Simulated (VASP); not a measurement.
```
CELL_PARAMETERS angstrom
      3.90356     0.00000     0.00000
      0.00000     5.52047     0.00000
      0.00000     0.00000    26.87681
ATOMIC_POSITIONS crystal
  Ca 0.00000 0.00000 0.31845
  Ca 0.50000 0.50000 0.39107
  Ca 0.00000 0.00000 0.46369
  Ca 0.50000 0.50000 0.53631
  Ca 0.00000 0.00000 0.60893
  Ca 0.50000 0.50000 0.68155
  F  0.50000 0.25000 0.31845
  F  0.00000 0.25000 0.39107
  F  0.00000 0.75000 0.39107
  F  0.50000 0.75000 0.31845
  F  0.50000 0.25000 0.46369
  F  0.00000 0.25000 0.53631
  F  0.00000 0.75000 0.53631
  F  0.50000 0.75000 0.46369
  F  0.50000 0.25000 0.60893
  F  0.00000 0.25000 0.68155
  F  0.00000 0.75000 0.68155
  F  0.50000 0.75000 0.60893
```

These are PBE GGA, VASP's PBE PAW potentials (set 64) (plane waves; VASP) values and carry that method's errors. Run with PREC = Normal, LREAL = Auto, EDIFF = 1E-5, 450 eV cut-off, 5×4×1 Γ-centred mesh, Gaussian smearing of 0.050 eV, potentials Ca_sv F.

### Question
The ions are relaxed. Give the cell that the relaxation ends in.

### Answer

```
CELL_PARAMETERS angstrom
      3.90356     0.00000     0.00000
      0.00000     5.52047     0.00000
      0.00000     0.00000    26.87681
ATOMIC_POSITIONS crystal
  Ca 0.00000 0.00000 0.32448
  Ca 0.50000 0.50000 0.38690
  Ca 0.00000 0.00000 0.46539
  Ca 0.50000 0.50000 0.53461
  Ca 0.00000 0.00000 0.61310
  Ca 0.50000 0.50000 0.67552
  F  0.50000 0.23686 0.31760
  F  0.00000 0.25128 0.39143
  F  0.00000 0.74872 0.39143
  F  0.50000 0.76314 0.31760
  F  0.50000 0.25032 0.46307
  F  0.00000 0.24968 0.53693
  F  0.00000 0.75032 0.53693
  F  0.50000 0.74968 0.46307
  F  0.50000 0.24872 0.60857
  F  0.00000 0.26314 0.68240
  F  0.00000 0.73686 0.68240
  F  0.50000 0.75128 0.60857
```

### Question
How much energy does the relaxation gain?

### Answer
The energy (σ→0) changes by -19.9 meV/atom, in 10 ionic steps.

The cell is a thin slab with vacuum, built from CaF2 (fluorite): (110) face.
